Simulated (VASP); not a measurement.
All values below come from PBE GGA, VASP's PBE PAW potentials (set 64) (plane waves; VASP 6.6.1).

The input files of a VASP run:

KPOINTS:
```
Automatic mesh
0
Gamma
1 1 1
0 0 0
```

INCAR:
```
ISPIN=2   ! spin-polarised
EDIFFG=-0.03
EDIFF=1E-5   ! SCF stop (eV)
LASPH=.TRUE.   ! aspherical one-centre terms
MAGMOM=62*0.0323
SIGMA=0.05
NSW=120   ! most ionic steps
PREC=Normal
NUPDOWN=2
ISIF=2   ! forces and stress, cell fixed
ALGO=Fast
NELMIN=4
GGA=PE   ! PBE
SYSTEM=Cd31Te31
NELM=100   ! most electronic steps
LREAL=Auto
ISYM=0
LCHARG=.FALSE.
LWAVE=.FALSE.
ENCUT=400   ! plane-wave cut-off (eV)
LMAXMIX=4
LORBIT=10
IBRION=2   ! conjugate gradients
ISMEAR=0   ! Gaussian
```

POSCAR:
```
Cd31Te31
1
   13.2498873621     0.0000000000     0.0000000000
    0.0000000000    13.2498873621    -0.0000000000
   -0.0000000000    -0.0000000000    13.2498873621
Cd Te
31 31
Direct
  0.5021228284   0.0027831811   0.0032572106
  0.7490774697   0.2510910778   0.9944136162
  0.7489312891   0.9940661665   0.2511965558
  0.0013179067   0.9986772346   0.9985878456
  0.2514728383   0.2520981138   0.0013945570
  0.5002616943   0.4996425400   0.9937611288
  0.7478464860   0.7485274688   0.0012769522
  0.2515706344   0.0015239852   0.2522689471
  0.4715093852   0.2246769269   0.2245121040
  0.7752677399   0.5284098960   0.2244109972
  0.5001355549   0.9936005483   0.4995441579
  0.7754021851   0.2247040648   0.5282872286
  0.7480775456   0.0011992800   0.7484961276
  0.9969331579   0.4984425783   0.0024454116
  0.2503316986   0.7494407302   0.9991325567
  0.0062292910   0.2511487420   0.2513071753
  0.2523838454   0.5119971006   0.2593042040
  0.4877937913   0.7480499055   0.2594082627
  0.9971563132   0.0022954367   0.4988455750
  0.2522151904   0.2590820088   0.5117746443
  0.7402864841   0.7477142188   0.5124177733
  0.2505646803   0.9988184021   0.7493395156
  0.4882799645   0.2592977143   0.7478117855
  0.7405180408   0.5125275296   0.7476340993
  0.9983433057   0.7484682002   0.2523172524
  0.0063123824   0.4996505458   0.4996614910
  0.2543614086   0.7456258594   0.4915203471
  0.9983310666   0.2522258300   0.7483540052
  0.2542898213   0.4914535430   0.7457407136
  0.5094744086   0.7451566568   0.7451101693
  0.0014365130   0.7491221045   0.7491343962
  0.6311773302   0.1256662960   0.1259854229
  0.8745564875   0.3689693711   0.1261866284
  0.8745003563   0.1258985829   0.3691118823
  0.1249190100   0.1249755866   0.1250132591
  0.3731630198   0.3824796913   0.1270813546
  0.6175037273   0.6269252842   0.1271823361
  0.8751970722   0.8749829370   0.1248769401
  0.3732022770   0.1272301850   0.3825583821
  0.8726586019   0.6270916020   0.3830977491
  0.6178756039   0.1267154779   0.6265664829
  0.8727891076   0.3830997341   0.6270934661
  0.8751979002   0.1247802887   0.8749358046
  0.1240491721   0.6247651393   0.1258988282
  0.3749786666   0.8756639565   0.1257747961
  0.1288230571   0.3746972250   0.3748411616
  0.3865751801   0.6130477660   0.3881499840
  0.6253366341   0.8711000570   0.3749702018
  0.1241956739   0.1257712494   0.6248823640
  0.3866637301   0.3880777427   0.6133418310
  0.6116795905   0.6123141750   0.6123992542
  0.8742992291   0.8749810436   0.6249451360
  0.3749960323   0.1254068110   0.8757613998
  0.6256245728   0.3752359265   0.8713262175
  0.8743785211   0.6249964639   0.8751997890
  0.1236512454   0.8762533734   0.3756695962
  0.1281625519   0.6254510773   0.6252093385
  0.3744582944   0.8720732153   0.6253856118
  0.1234215711   0.3753561682   0.8763021152
  0.3743701511   0.6256398151   0.8723829386
  0.6248116890   0.8762644839   0.8762056430
  0.1248000226   0.8748266839   0.8747072785
```

POTCAR, in this order: Cd Te (PBE.64 set). Program: vasp_gam.

The run wrote:

File OSZICAR:
```
...
RMM:   5    -0.145034286909E+03   -0.79883E-05   -0.34223E-04  1342   0.315E-02    0.239E-02
RMM:   6    -0.145034294324E+03   -0.74149E-05   -0.63485E-05  1053   0.118E-02
   6 F= -.14503429E+03 E0= -.14501890E+03  d E =-.158736E-01  mag=     2.0000
       N       E                     dE             d eps       ncg     rms          rms(c)
DAV:   1    -0.145009510207E+03    0.24777E-01   -0.39892E+01  1376   0.988E+00    0.955E-01
RMM:   2    -0.145030529075E+03   -0.21019E-01   -0.23984E-01  1344   0.881E-01    0.253E-01
RMM:   3    -0.145033637609E+03   -0.31085E-02   -0.33341E-02  1344   0.330E-01    0.222E-01
RMM:   4    -0.145033741381E+03   -0.10377E-03   -0.48967E-03  1346   0.126E-01    0.162E-01
RMM:   5    -0.145033751297E+03   -0.99160E-05   -0.14318E-03  1351   0.640E-02    0.476E-02
RMM:   6    -0.145033779608E+03   -0.28311E-04   -0.24284E-04  1323   0.234E-02    0.337E-02
RMM:   7    -0.145033775053E+03    0.45553E-05   -0.51117E-05  1044   0.110E-02
   7 F= -.14503378E+03 E0= -.14501853E+03  d E =-.153543E-01  mag=     2.0000
       N       E                     dE             d eps       ncg     rms          rms(c)
DAV:   1    -0.145026266727E+03    0.75129E-02   -0.15871E+01  1376   0.624E+00    0.614E-01
RMM:   2    -0.145034558785E+03   -0.82921E-02   -0.94947E-02  1344   0.551E-01    0.157E-01
RMM:   3    -0.145035792398E+03   -0.12336E-02   -0.13284E-02  1344   0.208E-01    0.136E-01
RMM:   4    -0.145035828166E+03   -0.35768E-04   -0.19452E-03  1346   0.794E-02    0.976E-02
RMM:   5    -0.145035829875E+03   -0.17087E-05   -0.55528E-04  1355   0.397E-02    0.309E-02
RMM:   6    -0.145035839343E+03   -0.94685E-05   -0.85306E-05  1113   0.143E-02
   8 F= -.14503584E+03 E0= -.14502050E+03  d E =-.174186E-01  mag=     2.0000
       N       E                     dE             d eps       ncg     rms          rms(c)
DAV:   1    -0.145034799730E+03    0.10301E-02   -0.18291E+00  1376   0.212E+00    0.211E-01
RMM:   2    -0.145035744892E+03   -0.94516E-03   -0.10800E-02  1344   0.186E-01    0.523E-02
RMM:   3    -0.145035885041E+03   -0.14015E-03   -0.15154E-03  1344   0.705E-02    0.426E-02
RMM:   4    -0.145035888546E+03   -0.35057E-05   -0.22193E-04  1340   0.268E-02    0.297E-02
RMM:   5    -0.145035889349E+03   -0.80249E-06   -0.59454E-05  1075   0.132E-02
   9 F= -.14503589E+03 E0= -.14502058E+03  d E =-.174686E-01  mag=     2.0000
       N       E                     dE             d eps       ncg     rms          rms(c)
DAV:   1    -0.145033358595E+03    0.25300E-02   -0.14941E+01  1376   0.614E+00    0.627E-01
RMM:   2    -0.145042464308E+03   -0.91057E-02   -0.10203E-01  1344   0.568E-01    0.144E-01
RMM:   3    -0.145043840703E+03   -0.13764E-02   -0.14275E-02  1344   0.217E-01    0.153E-01
RMM:   4    -0.145043926296E+03   -0.85594E-04   -0.20944E-03  1351   0.829E-02    0.116E-01
RMM:   5    -0.145043935234E+03   -0.89382E-05   -0.54283E-04  1348   0.405E-02    0.339E-02
RMM:   6    -0.145043950397E+03   -0.15162E-04   -0.10631E-04  1123   0.157E-02    0.213E-02
RMM:   7    -0.145043948258E+03    0.21389E-05   -0.17584E-05   819   0.676E-03
  10 F= -.14504395E+03 E0= -.14502870E+03  d E =-.805891E-02  mag=     2.0000
       N       E                     dE             d eps       ncg     rms          rms(c)
DAV:   1    -0.145043480561E+03    0.46984E-03   -0.36391E+00  1424   0.303E+00    0.310E-01
RMM:   2    -0.145045700490E+03   -0.22199E-02   -0.24859E-02  1344   0.280E-01    0.703E-02
RMM:   3    -0.145046036017E+03   -0.33553E-03   -0.34833E-03  1344   0.107E-01    0.754E-02
RMM:   4    -0.145046056376E+03   -0.20359E-04   -0.51069E-04  1350   0.409E-02    0.571E-02
RMM:   5    -0.145046058866E+03   -0.24899E-05   -0.13019E-04  1296   0.199E-02    0.172E-02
RMM:   6    -0.145046062787E+03   -0.39205E-05   -0.26332E-05   875   0.781E-03
  11 F= -.14504606E+03 E0= -.14503085E+03  d E =-.101734E-01  mag=     2.0000
       N       E                     dE             d eps       ncg     rms          rms(c)
DAV:   1    -0.145036834472E+03    0.92244E-02   -0.14554E+01  1376   0.606E+00    0.618E-01
RMM:   2    -0.145045707684E+03   -0.88732E-02   -0.99402E-02  1344   0.561E-01    0.142E-01
RMM:   3    -0.145047044894E+03   -0.13372E-02   -0.13883E-02  1344   0.214E-01    0.152E-01
RMM:   4    -0.145047127354E+03   -0.82460E-04   -0.20338E-03  1350   0.816E-02    0.115E-01
RMM:   5    -0.145047135782E+03   -0.84284E-05   -0.52879E-04  1348   0.399E-02    0.338E-02
RMM:   6    -0.145047150767E+03   -0.14985E-04   -0.10396E-04  1115   0.155E-02    0.211E-02
RMM:   7    -0.145047148601E+03    0.21663E-05   -0.17173E-05   817   0.669E-03
  12 F= -.14504715E+03 E0= -.14503200E+03  d E =-.112593E-01  mag=     2.0000
       N       E                     dE             d eps       ncg     rms          rms(c)
DAV:   1    -0.145036943367E+03    0.10207E-01   -0.30461E+01  1376   0.833E+00    0.733E-01
RMM:   2    -0.145052112825E+03   -0.15169E-01   -0.17190E-01  1344   0.733E-01    0.174E-01
RMM:   3    -0.145054420728E+03   -0.23079E-02   -0.24520E-02  1344   0.277E-01    0.180E-01
RMM:   4    -0.145054508948E+03   -0.88220E-04   -0.35098E-03  1350   0.105E-01    0.140E-01
RMM:   5    -0.145054496366E+03    0.12581E-04   -0.95871E-04  1350   0.526E-02    0.391E-02
RMM:   6    -0.145054516942E+03   -0.20575E-04   -0.14500E-04  1206   0.191E-02    0.272E-02
RMM:   7    -0.145054512500E+03    0.44418E-05   -0.38405E-05   965   0.954E-03
  13 F= -.14505451E+03 E0= -.14503938E+03  d E =-.736390E-02  mag=     2.0000
       N       E                     dE             d eps       ncg     rms          rms(c)
DAV:   1    -0.145054436633E+03    0.80308E-04   -0.85663E-01  1440   0.139E+00    0.118E-01
RMM:   2    -0.145054864708E+03   -0.42807E-03   -0.48162E-03  1344   0.122E-01    0.291E-02
RMM:   3    -0.145054930400E+03   -0.65692E-04   -0.69225E-04  1344   0.465E-02    0.326E-02
RMM:   4    -0.145054932002E+03   -0.16011E-05   -0.98669E-05  1253   0.176E-02
  14 F= -.14505493E+03 E0= -.14503981E+03  d E =-.778340E-02  mag=     2.0000
       N       E                     dE             d eps       ncg     rms          rms(c)
DAV:   1    -0.145055067387E+03   -0.13699E-03   -0.37470E+00  1376   0.307E+00    0.450E-01
RMM:   2    -0.145057850424E+03   -0.27830E-02   -0.32144E-02  1344   0.305E-01    0.993E-02
RMM:   3    -0.145058277700E+03   -0.42728E-03   -0.44571E-03  1344   0.118E-01    0.861E-02
RMM:   4    -0.145058314452E+03   -0.36752E-04   -0.67788E-04  1352   0.463E-02    0.730E-02
RMM:   5    -0.145058313040E+03    0.14125E-05   -0.17204E-04  1319   0.224E-02    0.299E-02
RMM:   6    -0.145058318076E+03   -0.50365E-05   -0.42597E-05   972   0.103E-02
  15 F= -.14505832E+03 E0= -.14504318E+03  d E =-.338607E-02  mag=     2.0000
       N       E                     dE             d eps       ncg     rms          rms(c)
DAV:   1    -0.145058346166E+03   -0.33127E-04   -0.13572E-01  1424   0.585E-01    0.826E-02
RMM:   2    -0.145058449286E+03   -0.10312E-03   -0.11895E-03  1344   0.585E-02    0.197E-02
RMM:   3    -0.145058465131E+03   -0.15845E-04   -0.16469E-04  1335   0.226E-02    0.193E-02
RMM:   4    -0.145058466452E+03   -0.13205E-05   -0.25662E-05   874   0.885E-03
  16 F= -.14505847E+03 E0= -.14504332E+03  d E =-.353445E-02  mag=     2.0000
       N       E                     dE             d eps       ncg     rms          rms(c)
DAV:   1    -0.145057389899E+03    0.10752E-02   -0.43393E+00  1360   0.320E+00    0.342E-01
RMM:   2    -0.145059688568E+03   -0.22987E-02   -0.26509E-02  1344   0.286E-01    0.873E-02
RMM:   3    -0.145060042014E+03   -0.35345E-03   -0.37733E-03  1344   0.110E-01    0.756E-02
RMM:   4    -0.145060056520E+03   -0.14506E-04   -0.56429E-04  1352   0.424E-02    0.619E-02
RMM:   5    -0.145060049633E+03    0.68867E-05   -0.14781E-04  1324   0.211E-02    0.243E-02
RMM:   6    -0.145060053781E+03   -0.41476E-05   -0.37024E-05   944   0.950E-03
  17 F= -.14506005E+03 E0= -.14504488E+03  d E =-.158733E-02  mag=     2.0000
```

**OUTCAR**
```
------------------------ aborting loop because EDIFF is reached ----------------------------------------
  FORCE on cell =-STRESS in cart. coord.  units (eV):
  Direction    XX          YY          ZZ          XY          YZ          ZX
  --------------------------------------------------------------------------------------
  Total        0.3852149      0.4008504      0.3918655     -0.3108742      0.3651698     -0.2835602
  in kB        0.2653243      0.2760936      0.2699051     -0.2141207      0.2515179     -0.1953077
  external PRESSURE =       0.2704410 kB  Pullay stress =       0.0000000 kB
  volume of cell :     2326.14
      direct lattice vectors                 reciprocal lattice vectors
    13.249887362  0.000000000  0.000000000     0.075472340  0.000000000  0.000000000
     0.000000000 13.249887362  0.000000000     0.000000000  0.075472340  0.000000000
     0.000000000  0.000000000 13.249887362     0.000000000  0.000000000  0.075472340
  FREE ENERGIE OF THE ION-ELECTRON SYSTEM (eV)
  ---------------------------------------------------
  free  energy   TOTEN  =      -145.0600537809 eV

  energy  without entropy=     -145.0296970755  energy(sigma->0) =     -145.04487543

 total charge

# of ion       s       p       d       tot
------------------------------------------
    1        0.461   0.280   9.529  10.270
    2        0.464   0.279   9.529  10.273
    3        0.464   0.279   9.529  10.273
    4        0.462   0.281   9.529  10.273
    5        0.461   0.283   9.528  10.273
    6        0.464   0.282   9.529  10.275
    7        0.461   0.283   9.528  10.273
    8        0.461   0.283   9.528  10.273
    9        0.502   0.255   9.525  10.282
   10        0.502   0.255   9.525  10.282
   11        0.464   0.282   9.529  10.275
   12        0.502   0.255   9.525  10.282
   13        0.461   0.283   9.528  10.273
   14        0.461   0.280   9.529  10.270
   15        0.462   0.281   9.529  10.272
   16        0.464   0.279   9.529  10.273
   17        0.466   0.278   9.528  10.272
   18        0.466   0.278   9.528  10.272
   19        0.461   0.280   9.529  10.270
   20        0.466   0.278   9.528  10.272
   21        0.466   0.278   9.528  10.272
   22        0.462   0.281   9.529  10.272
   23        0.466   0.278   9.528  10.272
   24        0.466   0.278   9.528  10.272
   25        0.461   0.283   9.528  10.273
   26        0.464   0.282   9.529  10.275
   27        0.462   0.280   9.528  10.270
   28        0.461   0.283   9.528  10.273
   29        0.462   0.280   9.528  10.271
   30        0.463   0.280   9.528  10.271
   31        0.462   0.281   9.529  10.272
   32        1.357   2.031   0.017   3.405
   33        1.357   2.031   0.017   3.405
   34        1.357   2.031   0.017   3.405
   35        1.355   2.034   0.017   3.406
   36        1.357   2.031   0.017   3.405
   37        1.357   2.031   0.017   3.405
   38        1.355   2.034   0.017   3.406
   39        1.357   2.031   0.017   3.405
   40        1.357   2.031   0.017   3.405
   41        1.357   2.030   0.017   3.405
   42        1.357   2.031   0.017   3.405
   43        1.355   2.034   0.017   3.406
   44        1.355   2.033   0.017   3.404
   45        1.355   2.033   0.017   3.404
   46        1.355   2.037   0.017   3.409
   47        1.372   1.994   0.017   3.383
   48        1.354   2.037   0.017   3.409
   49        1.355   2.033   0.017   3.404
   50        1.372   1.995   0.017   3.383
   51        1.372   1.994   0.017   3.383
   52        1.355   2.033   0.017   3.404
   53        1.355   2.033   0.017   3.405
   54        1.354   2.037   0.017   3.409
   55        1.355   2.033   0.017   3.404
   56        1.354   2.034   0.017   3.405
   57        1.354   2.036   0.017   3.407
   58        1.354   2.036   0.017   3.407
   59        1.354   2.034   0.017   3.405
   60        1.354   2.036   0.016   3.407
   61        1.354   2.034   0.017   3.405
   62        1.355   2.036   0.017   3.408
--------------------------------------------------
tot         56.541  71.536 295.899 423.976

 magnetization (x)

# of ion       s       p       d       tot
------------------------------------------
    1        0.006   0.001   0.002   0.009
    2        0.012   0.001   0.001   0.014
    3        0.012   0.001   0.001   0.014
    4        0.011   0.001   0.001   0.013
    5        0.009   0.000   0.001   0.010
    6        0.013   0.001   0.001   0.015
    7        0.009   0.000   0.001   0.010
    8        0.009   0.000   0.001   0.010
    9        0.010   0.001   0.001   0.011
   10        0.010   0.001   0.001   0.011
   11        0.013   0.001   0.001   0.015
   12        0.010   0.001   0.001   0.011
   13        0.009   0.000   0.001   0.010
   14        0.006   0.001   0.002   0.009
   15        0.010   0.000   0.001   0.011
   16        0.012   0.001   0.001   0.014
   17        0.008   0.003   0.003   0.013
   18        0.008   0.003   0.003   0.013
   19        0.006   0.001   0.002   0.009
...
```
(Selected blocks of OUTCAR.)

File CONTCAR:
```
Cd31Te31
   1.00000000000000
    13.2498873621000008    0.0000000000000000    0.0000000000000000
     0.0000000000000000   13.2498873621000008    0.0000000000000000
     0.0000000000000000    0.0000000000000000   13.2498873621000008
  Cd              Te
    31    31
Direct
     0.5003217493319184    0.9983083798331404    0.9984124896275901
     0.7482012675003012    0.2519204544853885    0.9952544978160084
     0.7481278180065680    0.9951660242069237    0.2519616335011440
     0.0006730391824893    0.9993141821160003    0.9993932863879910
     0.2484503110423692    0.2517369360940508    0.9990611433545602
     0.5004886303106082    0.4993895492201211    0.9947648741900488
     0.7481674551139305    0.7515740836078505    0.9990278231946841
     0.2484209816513396    0.9991089474832890    0.2519933952310527
     0.4672086428855392    0.2222507181431582    0.2221757934537747
     0.7775246295027904    0.5328334161129017    0.2224207951419378
     0.5006509024551057    0.9949641529294292    0.4994524198193757
     0.7776777209564811    0.2223988568357421    0.5327535639197649
     0.7482541693632819    0.9990367328189784    0.7516088642675048
     0.0015321575664497    0.4997323665676334    0.9983765107007065
     0.2502049927849434    0.7500406542829103    0.0003874014757552
     0.0049404464309696    0.2519307067764653    0.2519360387758571
     0.2523328390521022    0.5120186874922783    0.2583312984029529
     0.4880825032408164    0.7476473397348068    0.2584417595272319
     0.0015285786908486    0.9982333421856557    0.4999972321830361
     0.2523346959326599    0.2582841295959655    0.5120928633998605
     0.7414285904293400    0.7473593879735324    0.5118309261295747
     0.2504026024209615    0.0000833916454854    0.7500755157231896
     0.4881941721316614    0.2584892952162474    0.7478779320333493
     0.7416351591102720    0.5119413656391383    0.7475641999302715
     0.0008922258213623    0.7515641053646355    0.2518439140951265
     0.0053061151380806    0.4993327241110696    0.4994493874820534
     0.2568645313915744    0.7432165705988993    0.4967000541953682
     0.0008618986485221    0.2517703769422413    0.7515607064247465
     0.2568636916205125    0.4968232817623038    0.7432575430565869
     0.5031769974159152    0.7429990206926746    0.7429581479797350
     0.9998353261537534    0.7497546660080406    0.7497778726169531
     0.6270307926807579    0.1239403194894750    0.1239729233402517
     0.8759076259100612    0.3730902069829993    0.1242664512475173
     0.8760283937833637    0.1239746299060644    0.3730842772448913
     0.1248847129698133    0.1251616053480079    0.1252672905753284
     0.3704348437339320    0.3815785834525534    0.1241658111118562
     0.6183571330104473    0.6295403749000955    0.1240792535903984
     0.8747507245753983    0.8751068314247387    0.1252378877945828
     0.3705913858100752    0.1242455625624560    0.3816118882764454
     0.8758319341624043    0.6293641630519765    0.3815922545599154
     0.6184228726581297    0.1242161436710795    0.6297015386971363
     0.8758722952225946    0.3815422758502771    0.6294832620668732
     0.8747898033381514    0.1251780856996360    0.8752328506237332
     0.1240284392996475    0.6259498740944798    0.1257381868937692
     0.3741802587080457    0.8760314042435445    0.1259229165402936
     0.1287507969967811    0.3755194519327651    0.3755406803792387
     0.3863032396254377    0.6136393536240665    0.3875725517050506
     0.6244282920766734    0.8713391039561600    0.3755509547721093
     0.1240819196337933    0.1256579121493591    0.6260408042588660
     0.3862249775327036    0.3873364726434524    0.6138958722665159
     0.6122011925167502    0.6134374271195682    0.6135539074347788
     0.8740276129002109    0.8757512938755696    0.6259534846095931
     0.3742069596093528    0.1258058227505838    0.8760545062415787
     0.6245565362339841    0.3755476538832829    0.8713993353176612
     0.8741558905508957    0.6259144490449350    0.8759223249238891
     0.1269852636522907    0.8729897701242936    0.3773790446166127
     0.1257065821377180    0.6258453200804338    0.6258325904105647
     0.3742058303970820    0.8743786140777471    0.6258256790694305
     0.1270249528375926    0.3772746182445273    0.8729685143168660
     0.3741003475855138    0.6259515082183685    0.8743207135865740
     0.6225406071487884    0.8728864604540443    0.8728938929771886
     0.1250539419181337    0.8748358608665004    0.8749084665126728
```

The supercell is sampled at Γ alone, which is coarse: total energies, pressure and levels can be off, energies of defects by several tenths of an eV.

The cell is a supercell with a defect, built from CdTe (zinc blende): vac_Cd-vac_Te.
